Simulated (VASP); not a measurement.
Output of a VASP run:

OUTCAR:
```
 ion  position               nearest neighbor table
   1  0.750  0.250  0.750-   5 2.62   8 2.62   3 3.12   3 3.12   3 3.12   3 3.12
   2  0.250  0.250  0.250-   6 2.62   7 2.62   4 3.12   4 3.12   4 3.12   4 3.12
   3  0.250  0.750  0.750-   5 2.62   8 2.62   1 3.12   1 3.12   1 3.12   1 3.12
   4  0.750  0.750  0.250-   6 2.62   7 2.62   2 3.12   2 3.12   2 3.12   2 3.12
   5  0.000  0.500  0.602-   1 2.62   3 2.62
   6  0.000  0.500  0.102-   2 2.62   4 2.62
   7  0.500  0.000  0.398-   2 2.62   4 2.62
   8  0.500  0.000  0.898-   1 2.62   3 2.62
  LATTYP: Found a simple tetragonal cell.
 ALAT       =     4.4094000000
 C/A-ratio  =     3.2205334059
 Subroutine PRICEL returns:
 Original cell was already a primitive cell.
 Subroutine GETGRP returns: Found 16 space group operations
The static configuration has the point symmetry S_4 .
 The point group associated with its full space group is D_4h.
The dynamic configuration has the point symmetry S_4 .
 Subroutine INISYM returns: Found 16 space group operations
 Subroutine IBZKPT returns following result:
 Found      6 irreducible k-points:

 Following reciprocal coordinates:
            Coordinates               Weight
  0.000000  0.000000  0.000000      1.000000
  0.250000  0.000000  0.000000      4.000000
  0.500000  0.000000  0.000000      2.000000
  0.250000  0.250000  0.000000      4.000000
  0.500000  0.250000  0.000000      4.000000
  0.500000  0.500000  0.000000      1.000000
 Subroutine IBZKPT_HF returns following result:
   k-points           NKPTS =      6   k-points in BZ     NKDIM =      6   number of bands    NBANDS=     43
   number of dos      NEDOS =    301   number of ions     NIONS =      8
   total plane-waves  NPLWV =  62720
   dimension x,y,z NGX =    28 NGY =   28 NGZ =   80
   dimension x,y,z NGXF=    56 NGYF=   56 NGZF=  160
   ions per type =               4   4
   PREC   = accura    normal or accurate (medium, high low for compatibility)
   ISTART =      0    job   : 0-new  1-cont  2-samecut
   ICHARG =      2    charge: 1-file 2-atom 10-const
   ISPIN  =      1    spin polarized calculation?
   LNONCOLLINEAR =      F non collinear calculations
   LSORBIT =      F    spin-orbit coupling
   INIWAV =      1    electr: 0-lowe 1-rand  2-diag
   ENCUT  =  300.0 eV  22.05 Ry    4.70 a.u.   6.23  6.23 20.06*2*pi/ulx,y,z
   NELM   =    100;   NELMIN=  2; NELMDL= -5     # of ELM steps
   EDIFF  = 0.1E-07   stopping-criterion for ELM
   LREAL  =      F    real-space projection
   NLSPLINE    = F    spline interpolate recip. space projectors
   LMAXMIX     =    6 max onsite mixed and CHGCAR
   VOSKOWN=      0    Vosko Wilk Nusair interpolation
   EDIFFG = 0.1E-06   stopping-criterion for IOM
   NSW    =      1    number of steps for IOM
   NBLOCK =      1;   KBLOCK =      1    inner block; outer block
   IBRION =      8    ionic relax: 0-MD 1-quasi-New 2-CG
   NFREE  =      0    steps in history (QN), initial steepest desc. (CG)
   ISIF   =      2    stress and relaxation
   ISYM   =      2    0-nonsym 1-usesym 2-fastsym
   TEIN   =    0.0    initial temperature
   TEBEG  =    0.0;   TEEND  =   0.0 temperature during run
   SMASS  =  -3.00    Nose mass-parameter (am)
   PSTRESS=    0.0 pullay stress
   NELECT =      72.0000    total number of electrons
   EFERMI =   0.00;   METHOD = LEGACY
   ISMEAR =    -1;   SIGMA  =   0.05  broadening in eV -4-tet -1-fermi 0-gaus
   IALGO  =     38    algorithm
   LDIAG  =      T    sub-space diagonalisation (order eigenvalues)
   IMIX   =      4    mixing-type and parameters
     AMIX     =   0.40;   BMIX     =  1.00
     AMIX_MAG =   1.60;   BMIX_MAG =  1.00
     AMIN     =   0.10
   GGA     = CA    functional components
   VOSKOWN =     0    Vosko Wilk Nusair interpolation
   LHFCALC =     F    Hartree Fock is set to
   LHFONE  =     F    Hartree Fock one center treatment
   AEXX    =    0.0000 exact exchange contribution
   IVDW    =     0    specifies the selected vdW correction
   LEPSILON=     T    determine dielectric tensor
   LRPA    =     F    only Hartree local field effects (RPA)
  energy-cutoff  :      300.00
...
```

OSZICAR:
```
...
RMM:   8    -0.307107574009E+00    0.11225E-05    0.29149E-08  1007   0.266E-04    0.129E-04
RMM:   9    -0.307107620440E+00   -0.46431E-07    0.53372E-08  1023   0.124E-04    0.401E-05
RMM:  10    -0.307107759873E+00   -0.13943E-06    0.33517E-08  1023   0.849E-05    0.121E-05
RMM:  11    -0.307107783983E+00   -0.24110E-07   -0.64037E-08  1052   0.666E-05    0.483E-06
RMM:  12    -0.307107790225E+00   -0.62419E-08    0.59455E-08  1070   0.627E-05    0.213E-06
 Linear response progress:
  Degree of freedom:   3/  4
       N       E                     dE             d eps       ncg     rms          rms(c)
RMM:   1    -0.822642734942E-01   -0.82264E-01    0.30175E-02  2149   0.806E-01
RMM:   2    -0.812647779153E-01    0.99950E-03   -0.14006E-03  1319   0.139E-01    0.906E-02
RMM:   3    -0.811885391640E-01    0.76239E-04   -0.99222E-05  1364   0.403E-02    0.611E-02
RMM:   4    -0.811270754043E-01    0.61464E-04   -0.21805E-05  1405   0.169E-02    0.155E-02
RMM:   5    -0.811126918777E-01    0.14384E-04   -0.68287E-07  1414   0.545E-03    0.451E-03
RMM:   6    -0.811108873348E-01    0.18045E-05   -0.45219E-07  1415   0.202E-03    0.124E-03
RMM:   7    -0.811110144480E-01   -0.12711E-06   -0.10207E-07  1433   0.492E-04    0.661E-04
RMM:   8    -0.811109825626E-01    0.31885E-07   -0.81416E-08  1424   0.354E-04    0.990E-05
RMM:   9    -0.811109436743E-01    0.38888E-07   -0.79501E-08  1435   0.112E-04    0.325E-05
RMM:  10    -0.811109099288E-01    0.33746E-07    0.12749E-08  1451   0.582E-05    0.113E-05
RMM:  11    -0.811109173746E-01   -0.74458E-08   -0.23367E-07  1514   0.442E-05    0.332E-06
RMM:  12    -0.811109257177E-01   -0.83431E-08   -0.23250E-08  1425   0.416E-05    0.138E-06
 Linear response progress:
  Degree of freedom:   4/  4
       N       E                     dE             d eps       ncg     rms          rms(c)
RMM:   1    -0.103316266320E+00   -0.10332E+00    0.50269E-02  1528   0.830E-01
RMM:   2    -0.101869694124E+00    0.14466E-02   -0.17731E-03   930   0.153E-01    0.198E-01
RMM:   3    -0.101761365684E+00    0.10833E-03   -0.16706E-04   961   0.421E-02    0.123E-01
RMM:   4    -0.101694562023E+00    0.66804E-04   -0.67830E-05   970   0.243E-02    0.190E-02
RMM:   5    -0.101673196795E+00    0.21365E-04   -0.70521E-06   981   0.606E-03    0.926E-03
RMM:   6    -0.101660261622E+00    0.12935E-04   -0.47797E-07   970   0.344E-03    0.252E-03
RMM:   7    -0.101661355698E+00   -0.10941E-05    0.39436E-07   990   0.854E-04    0.782E-04
RMM:   8    -0.101662217198E+00   -0.86150E-06    0.40899E-08   999   0.288E-04    0.416E-04
RMM:   9    -0.101662907642E+00   -0.69044E-06    0.10400E-07   996   0.136E-04    0.108E-04
RMM:  10    -0.101663003307E+00   -0.95665E-07    0.22333E-07  1009   0.866E-05    0.386E-05
RMM:  11    -0.101663087582E+00   -0.84275E-07   -0.94882E-08  1019   0.602E-05    0.133E-05
RMM:  12    -0.101663149260E+00   -0.61678E-07   -0.10046E-07  1043   0.486E-05    0.501E-06
RMM:  13    -0.101663162781E+00   -0.13521E-07    0.12286E-07  1090   0.434E-05    0.274E-06
RMM:  14    -0.101663167606E+00   -0.48251E-08    0.15438E-07  1014   0.420E-05    0.858E-07
RMM:  15    -0.101663164241E+00    0.33654E-08    0.11467E-07   853   0.414E-05    0.390E-07
RMM:  16    -0.101663164761E+00   -0.51997E-09    0.79142E-08   809   0.414E-05    0.184E-07
 Linear response finished
```

File OUTCAR:
```
------------------------ aborting loop because EDIFF is reached ----------------------------------------

 HEAD OF MICROSCOPIC STATIC DIELECTRIC TENSOR (INDEPENDENT PARTICLE, excluding Hartree and local field effects)
 ------------------------------------------------------
           7.587365     0.000000     0.000000
           0.000000     7.587365    -0.000000
           0.000000    -0.000000     7.833573
 ------------------------------------------------------

 MACROSCOPIC STATIC DIELECTRIC TENSOR (including local field effects in DFT)
 ------------------------------------------------------
           6.890609     0.000000     0.000000
           0.000000     6.890609     0.000000
           0.000000     0.000000     5.783451
 ------------------------------------------------------

 PIEZOELECTRIC TENSOR (including local field effects)  for field in x, y, z        (e  Angst)
          XX          YY          ZZ          XY          YZ          ZX
  --------------------------------------------------------------------------------
  x    -0.00000     0.00000     0.00000     0.00000     0.00000     0.00000
  y     0.00000     0.00000     0.00000     0.00000     0.00000     0.00000
  z     0.00000     0.00000     0.00000     0.00000     0.00000     0.00000

 PIEZOELECTRIC TENSOR (including local field effects)  for field in x, y, z        (C/m^2)
          XX          YY          ZZ          XY          YZ          ZX
  --------------------------------------------------------------------------------
  x    -0.00000     0.00000     0.00000     0.00000     0.00000     0.00000
  y     0.00000     0.00000     0.00000     0.00000     0.00000     0.00000
  z     0.00000     0.00000     0.00000     0.00000     0.00000     0.00000

 BORN EFFECTIVE CHARGES (including local field effects) (in |e|, cummulative output)
 ---------------------------------------------------------------------------------
 ion    1
    1     0.74259     0.10251    -0.48047
    2     0.10251     0.74259    -0.48047
    3    -0.24282    -0.24282     0.71243
 ion    2
    1     0.74259    -0.10251     0.48047
    2    -0.10251     0.74259    -0.48047
    3     0.24282    -0.24282     0.71243
 ion    3
    1     0.74259     0.10251     0.48047
    2     0.10251     0.74259     0.48047
    3     0.24282     0.24282     0.71243
 ion    4
    1     0.74259    -0.10251    -0.48047
    2    -0.10251     0.74259     0.48047
    3    -0.24282     0.24282     0.71243
 ion    5
    1    -0.74259    -0.01396     0.00000
    2    -0.01396    -0.74259     0.00000
    3     0.00000     0.00000    -0.71243
 ion    6
    1    -0.74259     0.01396     0.00000
    2     0.01396    -0.74259     0.00000
    3     0.00000     0.00000    -0.71243
 ion    7
    1    -0.74259     0.01396    -0.00000
    2     0.01396    -0.74259     0.00000
    3     0.00000     0.00000    -0.71243
 ion    8
    1    -0.74259    -0.01396    -0.00000
    2    -0.01396    -0.74259     0.00000
    3     0.00000     0.00000    -0.71243

   1 f  =    5.681134 THz    35.695618 2PiTHz  189.502233 cm-1    23.495272 meV
             X         Y         Z           dx          dy          dz
      3.307050  1.102350 10.650465     0.158112    0.158112   -0.277496
      1.102350  1.102350  3.550155     0.158112   -0.158112    0.277496
      1.102350  3.307050 10.650465    -0.158112   -0.158112   -0.277496
...
```
(Selected blocks of OUTCAR.)

File POSCAR:
```
AuI
1
    4.4094000000     0.0000000000     0.0000000000
    0.0000000000     4.4094000000     0.0000000000
    0.0000000000     0.0000000000    14.2006200000
Au I
4 4
Direct
  0.7500000000   0.2500000000   0.7500000000
  0.2500000000   0.2500000000   0.2500000000
  0.2500000000   0.7500000000   0.7500000000
  0.7500000000   0.7500000000   0.2500000000
  0.0000000000   0.5000000000   0.6019000000
  0.0000000000   0.5000000000   0.1019000000
  0.5000000000   0.0000000000   0.3981000000
  0.5000000000   0.0000000000   0.8981000000
```

**Question.** Write an INCAR and KPOINTS that could have produced this output.

**Answer.** This is not unique; one that fits is the input of the run itself, LDA (Ceperley-Alder, Perdew-Zunger), plane waves, VASP's LDA PAW potentials (set 64).

KPOINTS:
```
Regular mesh
0
gamma
4 4 1
0 0 0
```

### INCAR
```
ISMEAR  =  -1
ISIF  =  2
LREAL  =  .FALSE.   ! projection in real space or not
SYSTEM  =  AuI
LCHARG  =  .FALSE.
NELM  =  100   ! most electronic steps
LEPSILON  =  .TRUE.
IBRION  =  8
SIGMA  =  0.05   ! width (eV)
PREC  =  Accurate
EDIFF  =  1E-8   ! SCF stop (eV)
ALGO  =  Normal   ! blocked Davidson
LASPH  =  .TRUE.   ! aspherical one-centre terms
LWAVE  =  .FALSE.
NSW  =  1
LMAXMIX  =  6   ! l cut-off of mixed one-centre charges
ENCUT  =  300   ! plane-wave cut-off (eV)
```

POTCAR, in this order: Au I (LDA.64 set). Program: vasp_std.

At this cut-off the stress carries a Pulay error, which pulls relaxed volumes low. The dielectric response may not be converged in the k-mesh; for small gaps it tends to come out too large.

The structure comes from a computed database's AuI entry (P4_2/ncm); how it stands against other phases isn't given here. The cell was not relaxed at this level. The k-mesh is coarse (spacing up to 0.44 per Å, 2π included), so the numbers may not be converged in it. The run is one of a series of settings (EDIFF = 1E-8, IBRION = 8, LEPSILON = .TRUE., NSW = 1 against the base run), some of them coarse on purpose.
